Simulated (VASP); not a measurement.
All values below come from PBE GGA + U (Dudarev), VASP's PBE PAW potentials (set 64) (plane waves; VASP).

VASP input:

**INCAR**
```
! general
SYSTEM    = MnAs
PREC      = Accurate
ENCUT     = 400
LREAL     = .FALSE.
LASPH     = .TRUE.

! electronic loop
EDIFF     = 1E-6
NELM      = 100
ALGO      = Normal
LMAXMIX   = 4

! smearing
ISMEAR    = 1
SIGMA     = 0.1

! functional
GGA       = PE

! spin
ISPIN     = 2
MAGMOM    = 2*3.6 2*0.0

! DFT+U
LDAU      = .TRUE.
LDAUTYPE  = 2
LDAUL     = 2 -1
LDAUU     = 4.0 0
LDAUJ     = 0 0
LDAUPRINT = 1

! ions
ISIF      = 2

! output
LWAVE     = .FALSE.
LCHARG    = .FALSE.
LORBIT    = 10
```

File POSCAR:
```
MnAs
1.0
  1.8972000000  -3.2860460000   0.0000000000
  1.8972000000   3.2860460000   0.0000000000
  0.0000000000   0.0000000000   5.8140000000
Mn As
2 2
Cart
  0.0000000000   0.0000000000   2.9070000000
  0.0000000000   0.0000000000   0.0000000000
  1.8972000000   1.0953508574   1.4535000000
  1.8972000000  -1.0953508574   4.3605000000
```

KPOINTS:
```
Automatic
0
Gamma
8 8 5
0 0 0
```

POTCAR, in this order: Mn_pv As (PBE.64 set). Program: vasp_std.

The moments were started parallel, and other spin orders were not tried in this run.

**Question.** What does the run give for the energy per atom (σ→0), cell moment, pressure, band gap (on the k-mesh)?

**Answer.** 
The energy per atom (σ→0) is -6.020 eV/atom. The cell moment comes out as 8.04 μB and the band gap (on the k-mesh) comes out as none (metal, semimetal or under 0.01 eV). The pressure is 5.81 GPa.

OSZICAR:
```
...
DAV:   9    -0.240667430976E+02    0.12976E-01   -0.10471E-01  3508   0.267E+00    0.136E+00
DAV:  10    -0.240795459034E+02   -0.12803E-01   -0.44620E-02  3518   0.226E+00    0.447E-01
DAV:  11    -0.240820735370E+02   -0.25276E-02   -0.40813E-03  3436   0.687E-01    0.131E-01
DAV:  12    -0.240821086195E+02   -0.35082E-04   -0.30511E-04  3502   0.132E-01    0.578E-02
DAV:  13    -0.240821382963E+02   -0.29677E-04   -0.12097E-04  3714   0.738E-02    0.366E-02
DAV:  14    -0.240821494124E+02   -0.11116E-04   -0.12181E-05  3284   0.365E-02    0.142E-02
DAV:  15    -0.240821489410E+02    0.47142E-06   -0.48569E-06  3444   0.164E-02
   1 F= -.24082149E+02 E0= -.24081633E+02  d E =-.154790E-02  mag=     8.0377
```

The compound is MnAs in the NiAs type structure. The cell was not relaxed at this level. The run is one of a series of settings (LDAU = .TRUE., LDAUJ = 0 0, LDAUL = 2 -1, LDAUTYPE = 2, LDAUU = 4.0 0 against the base run), some of them coarse on purpose.
